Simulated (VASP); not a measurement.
Data:

```
TiN
1.0
    3.00460     0.00000     0.00000
    0.00000     3.00460     0.00000
    0.00000     0.00000    27.77977
Ti N
6 6
Direct
  0.00000   0.50000   0.30880
  0.50000   0.00000   0.38528
  0.00000   0.50000   0.46176
  0.50000   0.00000   0.53824
  0.00000   0.50000   0.61472
  0.50000   0.00000   0.69120
  0.00000   0.50000   0.38528
  0.50000   0.00000   0.30880
  0.00000   0.50000   0.53824
  0.50000   0.00000   0.46176
  0.00000   0.50000   0.69120
  0.50000   0.00000   0.61472
```

All values below come from PBE GGA, VASP's PBE PAW potentials (set 64) (plane waves; VASP 6.6.1). Settings: PREC = Normal, EDIFF = 1E-5, 450 eV cut-off, 9×9×1 Γ-centred mesh, first-order Methfessel-Paxton smearing of 0.10 eV, potentials Ti_sv N.

At this cut-off the stress carries a Pulay error, which pulls relaxed volumes low.

Question: The ions are relaxed. What does this cell relax into?

Answer: 
```
TiN
1.0
    3.00460     0.00000     0.00000
    0.00000     3.00460     0.00000
    0.00000     0.00000    27.77977
Ti N
6 6
Direct
  0.00000   0.50000   0.31364
  0.50000   0.00000   0.38639
  0.00000   0.50000   0.46076
  0.50000   0.00000   0.53924
  0.00000   0.50000   0.61361
  0.50000   0.00000   0.68636
  0.00000   0.50000   0.38497
  0.50000   0.00000   0.30698
  0.00000   0.50000   0.53741
  0.50000   0.00000   0.46259
  0.00000   0.50000   0.69302
  0.50000   0.00000   0.61503
```

Question: How much energy does the relaxation gain?

Answer: The energy (σ→0) changes by -36.1 meV/atom, in 12 ionic steps.

```
step  E(σ→0) (eV)  max force (eV/Å)  pressure (GPa)  volume (Å³)
----  -----------  ----------------  --------------  -----------
1       -116.0453             2.108           -3.33       250.78
2       -116.4501             0.392           -2.74       250.78
3       -116.4512             0.398           -2.70       250.78
4       -116.4724             0.148           -2.74       250.78
5       -116.4749             0.081           -2.75       250.78
6       -116.4749             0.083           -2.75       250.78
7       -116.4759             0.057           -2.71       250.78
8       -116.4765             0.103           -2.64       250.78
9       -116.4771             0.072           -2.58       250.78
10      -116.4781             0.084           -2.41       250.78
11      -116.4785             0.050           -2.38       250.78
12      -116.4789             0.023           -2.32       250.78
```

The cell is a thin slab with vacuum, built from TiN (rock salt): (100) face.
